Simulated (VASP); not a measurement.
# Mg3C (P6/mmm) in VASP: a series of runs

The runs below take Mg3C through single point, relaxation of cell and atoms, with PBE.

All numbers are computed with VASP 6.6.1; they aren't measurements. Logs are shortened: lines on timing, memory, paths and dates and some standing lists are left out, and cuts for length are marked.

## Step 1: The cell of the first run

It takes space group P6/mmm (No. 191, hexagonal). Conventional cell: a = 4.457 Å, b = 4.457 Å, c = 4.259 Å, α = 90.00°, β = 90.00°, γ = 120.00°. Mg (site symmetry 6/mmm) has 2 C at 2.13 Å as nearest neighbours. Mg (site symmetry -6m2) has 3 C at 2.57 Å and 3 Mg at 2.57 Å as nearest neighbours. C (site symmetry 6/mmm) has 2 Mg at 2.13 Å as nearest neighbours.

The cell was built by a generator and needn't be a form met in nature.

## Step 2: Single point, PBE (species swapped into the Li3N type (P6/mmm, No. 191))

INCAR

```
SYSTEM = Mg3C
  PREC = Accurate
  ENCUT = 520
  EDIFF = 1E-6
  ISMEAR = 0
  SIGMA = 0.1
  LREAL = .FALSE.
  LASPH = .TRUE.
  NELM = 100
  ALGO = Fast
  ISIF = 2
  LWAVE = .FALSE.
  LCHARG = .FALSE.
  GGA = PE
  NBANDS = 13
```

KPOINTS

```
Automatic mesh
0
G
  12 12 12
  0 0 0
```

POSCAR

```
Mg3C
1.0
    4.4570338813      0.0000000000      0.0000000000
   -2.2285169406      3.8599045668      0.0000000000
    0.0000000000      0.0000000000      4.2591847801
Mg C
3 1
Direct
    0.0000000000      0.0000000000      0.5000000000
    0.3333333333      0.6666666667      0.0000000000
    0.6666666667      0.3333333333      0.0000000000
    0.0000000000      0.0000000000      0.0000000000
```

Potentials or basis: VASP PAW PBE potentials, release 64 (Mg, C).

Launch:

```sh
$ cat potpaw_PBE.64/Mg/POTCAR potpaw_PBE.64/C/POTCAR > POTCAR
$ mpirun -np 1 vasp_std > vasp.out
```

OUTCAR:

```text
SYSTEM = Mg3C
   PREC = Accurate
   ENCUT = 520
   EDIFF = 1E-6
   ISMEAR = 0
   LREAL = .FALSE.
   LASPH = .TRUE.
   NELM = 100
   ISIF = 2
   GGA = PE

 ion  position               nearest neighbor table
   1  0.000  0.000  0.500-   4 2.13   4 2.13   2 3.34   2 3.34   3 3.34   3 3.34   3 3.34   3 3.34
                             2 3.34   2 3.34   3 3.34   3 3.34   2 3.34   2 3.34
   2  0.333  0.667  0.000-   4 2.57   3 2.57   3 2.57   4 2.57   4 2.57   3 2.57   1 3.34   1 3.34
                             1 3.34   1 3.34   1 3.34   1 3.34
   3  0.667  0.333  0.000-   4 2.57   2 2.57   2 2.57   4 2.57   4 2.57   2 2.57   1 3.34   1 3.34
                             1 3.34   1 3.34   1 3.34   1 3.34
   4  0.000  0.000  0.000-   1 2.13   1 2.13   3 2.57   2 2.57   3 2.57   2 2.57   3 2.57   2 2.57

  LATTYP: Found a hexagonal cell.
 ALAT       =     4.4570338813
 C/A-ratio  =     0.9556096932

  Lattice vectors:

 A1 = (   4.4570338813,   0.0000000000,   0.0000000000)
 A2 = (  -2.2285169406,   3.8599045668,   0.0000000000)
 A3 = (   0.0000000000,   0.0000000000,   4.2591847801)

Analysis of symmetry for initial positions (statically):
=====================================================================
 Subroutine PRICEL returns:
 Original cell was already a primitive cell.

 Routine SETGRP: Setting up the symmetry group for a
 hexagonal supercell.

 Subroutine GETGRP returns: Found 24 space group operations
 (whereof 24 operations were pure point group operations)
 out of a pool of 24 trial point group operations.

The static configuration has the point symmetry D_6h.

Analysis of symmetry for dynamics (positions and initial velocities):
=====================================================================
 Subroutine PRICEL returns:
 Original cell was already a primitive cell.

 Routine SETGRP: Setting up the symmetry group for a
 hexagonal supercell.

 Subroutine GETGRP returns: Found 24 space group operations
 (whereof 24 operations were pure point group operations)
 out of a pool of 24 trial point group operations.

The dynamic configuration has the point symmetry D_6h.

 Subroutine INISYM returns: Found 24 space group operations
 (whereof 24 operations are pure point group operations),
 and found     1 'primitive' translations

----------------------------------------------------------------------------------------

                                     Primitive cell

  volume of cell :      73.2738

  direct lattice vectors                    reciprocal lattice vectors
     4.457033881  0.000000000  0.000000000     0.224364460  0.129536881  0.000000000
    -2.228516941  3.859904567  0.000000000     0.000000000  0.259073763  0.000000000
     0.000000000  0.000000000  4.259184780     0.000000000  0.000000000  0.234786714

  length of vectors
     4.457033881  4.457033881  4.259184780     0.259073763  0.259073763  0.234786714

  position of ions in fractional coordinates (direct lattice)
     0.000000000  0.000000000  0.500000000
     0.333333333  0.666666667  0.000000000
     0.666666667  0.333333333  0.000000000
     0.000000000  0.000000000  0.000000000

  ion indices of the primitive-cell ions
   primitive index   ion index
                 1           1
                 2           2
                 3           3
                 4           4

----------------------------------------------------------------------------------------

 KPOINTS: Automatic mesh

Automatic generation of k-mesh.
 Grid dimensions read from file:
 generate k-points for:   12   12   12

 Generating k-lattice:

  Cartesian coordinates                     Fractional coordinates (reciprocal lattice)
     0.018697038  0.010794740  0.000000000     0.083333333 -0.000000000  0.000000000
     0.000000000  0.021589480  0.000000000     0.000000000  0.083333333  0.000000000
     0.000000000  0.000000000  0.019565560     0.000000000  0.000000000  0.083333333

  Length of vectors
     0.021589480  0.021589480  0.019565560

  Shift w.r.t. Gamma in fractional coordinates (k-lattice)
     0.000000000  0.000000000  0.000000000

 Subroutine IBZKPT returns following result:
 ===========================================

 Found    133 irreducible k-points:

 Following reciprocal coordinates:
            Coordinates               Weight
  0.000000  0.000000  0.000000      1.000000
  0.083333  0.000000  0.000000      6.000000
  0.166667  0.000000  0.000000      6.000000
  0.250000  0.000000  0.000000      6.000000
  0.333333  0.000000  0.000000      6.000000
  0.416667 -0.000000  0.000000      6.000000
[... 16 lines left out ...]
  0.250000  0.000000  0.083333     12.000000
  0.333333  0.000000  0.083333     12.000000
 [... further k-points ...]
   k-points           NKPTS =    133   k-points in BZ     NKDIM =    133   number of bands    NBANDS=     13
   number of dos      NEDOS =    301   number of ions     NIONS =      4
   total plane-waves  NPLWV =  41472
   dimension x,y,z NGX =    36 NGY =   36 NGZ =   32
   dimension x,y,z NGXF=    72 NGYF=   72 NGZF=   64
   ions per type =               3   1
   NGX,Y,Z   is equivalent  to a cutoff of  13.43, 13.43, 12.49 a.u.
   NGXF,Y,Z  is equivalent  to a cutoff of  26.86, 26.86, 24.98 a.u.
 SYSTEM =  Mg3C
   PREC   = accura    normal or accurate (medium, high low for compatibility)
   ISTART =      0    job   : 0-new  1-cont  2-samecut
   ICHARG =      2    charge: 1-file 2-atom 10-const
   ISPIN  =      1    spin polarized calculation?
   LNONCOLLINEAR =      F non collinear calculations
   LSORBIT =      F    spin-orbit coupling
   LASPH  =      T    aspherical Exc in radial PAW
   ENCUT  =  520.0 eV  38.22 Ry    6.18 a.u.   8.29  8.29  7.92*2*pi/ulx,y,z
   NELM   =    100;   NELMIN=  2; NELMDL= -5     # of ELM steps
   EDIFF  = 0.1E-05   stopping-criterion for ELM
   LREAL  =      F    real-space projection
   EDIFFG = 0.1E-04   stopping-criterion for IOM
   NSW    =      0    number of steps for IOM
   IBRION =     -1    ionic relax: 0-MD 1-quasi-New 2-CG
   NFREE  =      0    steps in history (QN), initial steepest desc. (CG)
   ISIF   =      2    stress and relaxation
   ISYM   =      2    0-nonsym 1-usesym 2-fastsym
   POTIM  = 0.5000    time-step for ionic-motion
   TEBEG  =    0.0;   TEEND  =   0.0 temperature during run
   PSTRESS=    0.0 pullay stress
   NELECT =      10.0000    total number of electrons
   NUPDOWN=      -1.0000    fix difference up-down
   EMIN   =  10.00;   EMAX   =-10.00  energy-range for DOS
   EFERMI =   0.00;   METHOD = LEGACY
   ISMEAR =     0;   SIGMA  =   0.10  broadening in eV -4-tet -1-fermi 0-gaus
   EFERMI_NEDOS =   21; number of points for ismear=-14 and -15
   IALGO  =     68    algorithm
   IMIX   =      4    mixing-type and parameters
     AMIX     =   0.40;   BMIX     =  1.00
     AMIX_MAG =   1.60;   BMIX_MAG =  1.00
  volume/ion in A,a.u.               =      18.32       123.62
  Fermi-wavevector in a.u.,A,eV,Ry     =   0.842866  1.592786  9.665892  0.710423
  Thomas-Fermi vector in A             =   1.957641
   LORBIT       =      0    0 simple, 1 ext, 2 COOP (PROOUT), +10 PAW based schemes
   GGA     = PE    functional components
   LHFCALC =     F    Hartree Fock is set to
   AEXX    =    0.0000 exact exchange contribution
   IVDW    =     0    specifies the selected vdW correction
   LEPSILON=     F    determine dielectric tensor
   LRPA    =     F    only Hartree local field effects (RPA)
 non-spin polarized calculation
 RMM-DIIS sequential band-by-band and
 Gauss-broadening in eV      SIGMA  =   0.10
  energy-cutoff  :      520.00
  volume of cell :       73.27
 maximum number of plane-waves:      2004
 NGX is ok and might be reduce to    36
   NGX = 17   NGY = 17   NGZ = 15

 number of electron      10.0000000 magnetization

 Free energy of the ion-electron system (eV)
  ---------------------------------------------------
  ext. energy  EPLUGINS =         0.00000000
  ---------------------------------------------------
  free energy    TOTEN  =       -11.20419238 eV

  energy without entropy =      -11.19783600  energy(sigma->0) =      -11.20101419

 E-fermi :   3.2197     XC(G=0):  -8.8652

 val. band max:        3.2177351559   @ k =   0.2500   0.2500   0.5000
 cond. band min:       3.2246757336   @ k =   0.0833   0.0833   0.5000
 fundamental gap:      0.0069405777
 Fermi energy:         3.2197214797

 k-point     1 :       0.0000    0.0000    0.0000
  band No.  band energies     occupation
      1      -7.6658      2.00000
      2       0.1296      2.00000
      3       0.6613      2.00000
      4       0.9527      2.00000
      5       0.9527      2.00000
      6       4.9465      0.00000
      7       4.9465      0.00000
      8       5.6021      0.00000
      9       7.4750      0.00000
     10       7.7032      0.00000
     11      10.4477      0.00000
     12      10.4477      0.00000
     13      12.1556      0.00000

 k-point     2 :       0.0833    0.0000    0.0000
  band No.  band energies     occupation
      1      -7.6308      2.00000
      2      -0.2270      2.00000
      3       0.6911      2.00000
      4       0.8861      2.00000
      5       1.2425      2.00000
      6       4.7154      0.00000
      7       5.1080      0.00000
      8       5.7349      0.00000
      9       7.3788      0.00000
     10       8.1097      0.00000
     11      10.1172      0.00000
     12      10.3825      0.00000
     13      11.5243      0.00000

 k-point     3 :       0.1667    0.0000    0.0000
  band No.  band energies     occupation
      1      -7.5311      2.00000
      2      -0.8274      2.00000
      3       0.7217      2.00000
      4       0.7755      2.00000
      5       1.6362      2.00000
      6       4.3194      0.00000
      7       5.5477      0.00000
      8       6.1224      0.00000
      9       7.1173      0.00000
     10       9.0034      0.00000
     11       9.3894      0.00000
     12      10.2405      0.00000
     13      10.6186      0.00000

 k-point     4 :       0.2500    0.0000    0.0000
  band No.  band energies     occupation
      1      -7.3839      2.00000
      2      -1.4241      2.00000
      3       0.5283      2.00000
      4       0.8994      2.00000
      5       1.8698      2.00000
      6       4.1167      0.00000
      7       6.1615      0.00000
      8       6.6608      0.00000
      9       6.7590      0.00000
     10       8.6177      0.00000
     11       9.9362      0.00000
     12       9.9410      0.00000
     13      10.1301      0.00000

 k-point     5 :       0.3333    0.0000    0.0000
  band No.  band energies     occupation
      1      -7.2209      2.00000
      2      -1.9327      2.00000
      3       0.3602      2.00000
      4       1.0354      2.00000
      5       1.9024      2.00000
      6       4.2323      0.00000
      7       6.3944      0.00000
      8       6.8117      0.00000
      9       6.9297      0.00000
     10       8.3054      0.00000
     11       9.4668      0.00000
     12      10.1622      0.00000
     13      10.1679      0.00000
[... 257 lines left out ...]
 k-point    22 :       0.1667    0.0000    0.0833
  band No.  band energies     occupation
      1      -7.5081      2.00000
      2      -0.8350      2.00000
      3       0.5329      2.00000
      4       0.7384      2.00000
      5       1.8443      2.00000
      6       4.3554      0.00000
      7       5.5830      0.00000
      8       5.9285      0.00000
      9       7.2949      0.00000
     10       8.9789      0.00000
     11       9.3063      0.00000
     12       9.6132      0.00000
     13      10.6648      0.00000

 k-point    23 :       0.2500    0.0000    0.0833
  band No.  band energies     occupation
      1      -7.3620      2.00000
      2      -1.4004      2.00000
      3       0.5468      2.00000
      4       0.6374      2.00000
      5       2.0674      2.00000
      6       4.1223      0.00000
      7       6.1846      0.00000
      8       6.2375      0.00000
      9       7.0259      0.00000
     10       8.8251      0.00000
     11       9.3549      0.00000
     12       9.4711      0.00000
     13      10.4334      0.00000

 k-point    24 :       0.3333    0.0000    0.0833
  band No.  band energies     occupation
      1      -7.2003      2.00000
      2      -1.8986      2.00000
      3       0.3801      2.00000
      4       0.7861      2.00000
      5       2.0780      2.00000
      6       4.1398      0.00000
      7       6.2337      0.00000
      8       6.8044      0.00000
      9       6.9340      0.00000
     10       8.7136      0.00000
     11       9.1214      0.00000
     12       9.2502      0.00000
     13      11.1347      0.00000

 [... further k-points ...]
[... 5 lines left out ...]
  --------------------------------------------------------------------------------------
  -------------------------------------------------------------------------------------
  Total       -0.0532648     -0.0532648     -0.0489309     -0.0000000      0.0000000      0.0000000
  in kB       -1.1646671     -1.1646671     -1.0699047     -0.0000000      0.0000000      0.0000000
  external PRESSURE =      -1.1330796 kB  Pullay stress =       0.0000000 kB

 VOLUME and BASIS-vectors are now :
 -----------------------------------------------------------------------------
  energy-cutoff  :      520.00
  volume of cell :       73.27
      direct lattice vectors                 reciprocal lattice vectors
     4.457033881  0.000000000  0.000000000     0.224364460  0.129536881  0.000000000
    -2.228516941  3.859904567  0.000000000     0.000000000  0.259073763  0.000000000
     0.000000000  0.000000000  4.259184780     0.000000000  0.000000000  0.234786714

 POSITION                                       TOTAL-FORCE (eV/Angst)
 -----------------------------------------------------------------------------------
      0.00000      0.00000      2.12959         0.000000      0.000000      0.000000
     -0.00000      2.57327      0.00000        -0.000000      0.000000      0.000000
      2.22852      1.28663      0.00000         0.000000     -0.000000      0.000000
      0.00000      0.00000      0.00000         0.000000      0.000000      0.000000
 -----------------------------------------------------------------------------------
    total drift:                               -0.000000     -0.000000     -0.000000

  FREE ENERGIE OF THE ION-ELECTRON SYSTEM (eV)
  ---------------------------------------------------
  free  energy   TOTEN  =       -11.2041923840 eV

  energy  without entropy=      -11.1978360043  energy(sigma->0) =      -11.20101419
```

Run time: 59 s. Hardware: 1 thread of Intel Xeon 6975P-C (Granite Rapids), shared host; peak memory 0.28 GiB.

Results:

| Item | Value |
| --- | --- |
| Free energy | -11.2042 eV |
| Pressure | -0.1 GPa |
| Band gap on the k mesh | none (metal or under the smearing width) |

## Step 3: Relaxation of cell and atoms, PBE (species swapped into the Li3N type (P6/mmm, No. 191))

INCAR

```
SYSTEM = Mg3C
PREC = Accurate
ENCUT = 600
EDIFF = 1E-6
ISMEAR = 0
SIGMA = 0.1
LREAL = .FALSE.
LASPH = .TRUE.
NELM = 60
ALGO = Fast
ISIF = 3
LWAVE = .FALSE.
LCHARG = .FALSE.
GGA = PE
IBRION = 2
NSW = 100
EDIFFG = -0.01
```

KPOINTS is that of step 2.

POSCAR

```
Mg3C
1.0
    4.4100985483      0.0000000000      0.0000000000
   -2.2050492741      3.8192573760      0.0000000000
    0.0000000000      0.0000000000      4.3009370563
Mg C
3 1
Direct
    0.0000000000      0.0000000000      0.5000000000
    0.3333333333      0.6666666667      0.0000000000
    0.6666666667      0.3333333333      0.0000000000
    0.0000000000      0.0000000000      0.0000000000
```

Potentials or basis: VASP PAW PBE potentials, release 64 (Mg, C).

Launch:

```sh
$ cat potpaw_PBE.64/Mg/POTCAR potpaw_PBE.64/C/POTCAR > POTCAR
$ mpirun -np 1 vasp_std > vasp.out
```

It took 1.7 min on 1 thread of Intel Xeon 6975P-C (Granite Rapids), shared host; peak memory 0.3 GiB.

It converged, with:

```
Free energy                            : -11.2047 eV
Relaxed volume                         : 18.26 Å³/atom
Relaxed cell                           : a = 4.451 Å, b = 4.451 Å, c = 4.258 Å, α = 90.00°, β = 90.00°, γ = 120.00°
Space group after relaxing (to 0.05 Å) : P6/mmm (No. 191)
Energy gained by relaxing              : 1.3 meV/atom
Ionic steps                            : 4
Pressure after relaxing                : 0.0 GPa
Band gap on the k mesh                 : none (metal or under the smearing width)
```

Step by step:
| step | energy change (eV) | largest force (eV/Å) | pressure (GPa) | volume (Å³) |
| --- | --- | --- | --- | --- |
| 1 | 0.0000 | 0.0000 | 0.10 | 72.44 |
| 2 | -0.0038 | 0.0000 | 0.17 | 72.56 |
| 3 | -0.0050 | 0.0000 | 0.26 | 72.66 |
| 4 | -0.0053 | 0.0000 | 0.01 | 73.04 |

Final structure:
```yaml
crystal:
  lattice:
    - [4.45053, 0.00000, 0.00000]
    - [-2.22526, 3.85427, 0.00000]
    - [0.00000, 0.00000, 4.25813]
  atoms:
    - { symbol: Mg, position: [0.00000, 0.00000, 0.50000] }
    - { symbol: Mg, position: [0.33333, 0.66667, 0.00000] }
    - { symbol: Mg, position: [0.66667, 0.33333, 0.00000] }
    - { symbol: C, position: [0.00000, 0.00000, 0.00000] }
```

Levels at points of the mesh, in eV from the Fermi level:
```tsv
k point	band 3	band 4	band 5	band 6	band 7	band 8
(0.00, 0.00, 0.00)	-2.57	-2.28	-2.28	1.73	1.73	2.39
(0.50, 0.00, 0.00)	-3.02	-2.04	-1.41	1.53	2.79	3.04
(0.00, 0.00, 0.50)	-2.05	-2.05	-0.96	0.77	2.67	2.67
(0.50, 0.00, 0.50)	-3.85	-2.66	-1.78	0.32	1.56	2.55
```

[end of part 1 of 3]
